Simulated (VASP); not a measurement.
Method: PBEsol GGA, VASP's PBE PAW potentials (set 64) (plane waves; VASP 6.6.1).

A VASP calculation is set up with these files.

File POSCAR:
```
NdSe
1
   -0.0000000000     2.9479381041     2.9479381041
    2.9479381041     0.0000000000     2.9479381041
    2.9479381041     2.9479381041     0.0000000000
Nd Se
1 1
Direct
  0.0000000000   0.0000000000   0.0000000000
  0.5000000000   0.5000000000   0.5000000000
```

INCAR:
```
! general
SYSTEM  = NdSe
PREC    = Accurate
ENCUT   = 400
LREAL   = .FALSE.   ! projection in real space or not
LASPH   = .TRUE.   ! aspherical one-centre terms
ICHARG  = 11   ! fixed density

! electronic loop
EDIFF   = 1E-7   ! SCF stop (eV)
NELM    = 100   ! most electronic steps
ALGO    = Normal   ! blocked Davidson
LMAXMIX = 6   ! l cut-off of mixed one-centre charges

! smearing
ISMEAR  = 0   ! Gaussian
SIGMA   = 0.05   ! width (eV)

! functional
GGA     = PS   ! PBEsol

! output
LWAVE   = .FALSE.
LCHARG  = .FALSE.
LORBIT  = 11   ! lm-projected
```

### KPOINTS
```
k-points along high-symmetry lines
15
Line-mode
Reciprocal
  0.000000   0.000000   0.000000 ! GAMMA
  0.500000   0.000000   0.500000 ! X

  0.500000   0.000000   0.500000 ! X
  0.625000   0.250000   0.625000 ! U

  0.375000   0.375000   0.750000 ! K
  0.000000   0.000000   0.000000 ! GAMMA

  0.000000   0.000000   0.000000 ! GAMMA
  0.500000   0.500000   0.500000 ! L

  0.500000   0.500000   0.500000 ! L
  0.500000   0.250000   0.750000 ! W

  0.500000   0.250000   0.750000 ! W
  0.500000   0.000000   0.500000 ! X
```

POTCAR, in this order: Nd_3 Se (PBE.64 set). Program: vasp_std. Read from the step before: CHGCAR.

Output of the run:

File OSZICAR:
```
       N       E                     dE             d eps       ncg     rms          rms(c)
DAV:   1     0.906530130556E+02    0.90653E+02   -0.68554E+03  2168   0.103E+03
DAV:   2    -0.713791695937E+01   -0.97791E+02   -0.93169E+02  2580   0.242E+02
DAV:   3    -0.112594566451E+02   -0.41215E+01   -0.40681E+01  3000   0.447E+01
DAV:   4    -0.114089246847E+02   -0.14947E+00   -0.14728E+00  3124   0.782E+00
DAV:   5    -0.114125574088E+02   -0.36327E-02   -0.34158E-02  2860   0.994E-01
DAV:   6    -0.114126322384E+02   -0.74830E-04   -0.74196E-04  3084   0.111E-01
DAV:   7    -0.114126336593E+02   -0.14209E-05   -0.14211E-05  2880   0.120E-02
DAV:   8    -0.114126336854E+02   -0.26050E-07   -0.25791E-07  2024   0.128E-03
   1 F= -.11412634E+02 E0= -.11410635E+02  d E =-.399692E-02
```

### OUTCAR
```
 val. band max:        5.2396366278   @ k =   0.0357   0.0000   0.0357

 cond. band min:       5.2784080847   @ k =   0.0000   0.0000   0.0000



 k-point     1 :       0.0000    0.0000    0.0000
  band No.  band energies     occupation
      1     -33.1669      2.00000
      2     -14.2083      2.00000
      3     -14.2083      2.00000
      4     -14.2083      2.00000
      5      -9.0871      2.00000
      6       2.7278      2.00000
      7       2.7278      2.00000
      8       2.7278      2.00000
      9       5.2784      0.74594
     10       5.2784      0.74594
     11       5.2784      0.74593
     12       6.1446      0.00000

 k-point     2 :       0.0357    0.0000    0.0357
  band No.  band energies     occupation
      1     -33.1664      2.00000
      2     -14.2175      2.00000
      3     -14.2102      2.00000
      4     -14.2102      2.00000
      5      -9.0667      2.00000
      6       2.5459      2.00000
      7       2.6991      2.00000
      8       2.6991      2.00000
      9       5.2396      1.56026
     10       5.3506      0.01800
     11       5.3506      0.01800
     12       6.1569      0.00000

 k-point     3 :       0.0714    0.0000    0.0714
  band No.  band energies     occupation
      1     -33.1649      2.00000
      2     -14.2438      2.00000
      3     -14.2159      2.00000
      4     -14.2159      2.00000
      5      -9.0087      2.00000
      6       2.1192      2.00000
      7       2.6239      2.00000
      8       2.6239      2.00000
      9       5.1297      1.99990
     10       5.5553      0.00000
     11       5.5553      0.00000
     12       6.1939      0.00000

 k-point     4 :       0.1071    0.0000    0.1071
  band No.  band energies     occupation
      1     -33.1624      2.00000
      2     -14.2836      2.00000
      3     -14.2251      2.00000
      4     -14.2251      2.00000
      5      -8.9222      2.00000
      6       1.6222      2.00000
      7       2.5249      2.00000
...
```

The 4f electrons are frozen in the core of the lanthanide potential, so 4f levels and their magnetism are missing. The density is held fixed in this step, so its total energy and stress have no physical meaning.

The structure comes from a measured NdSe entry (Fm-3m) of the Crystallography Open Database, whose conditions weren't checked. The cell was relaxed first. The electron count is odd and the run is not spin-polarised, which forces a metal. The printed band edges belong to partly filled bands and don't mark a gap. The occupations rest on a Fermi level found from the k-points of the path alone, not from a full mesh.
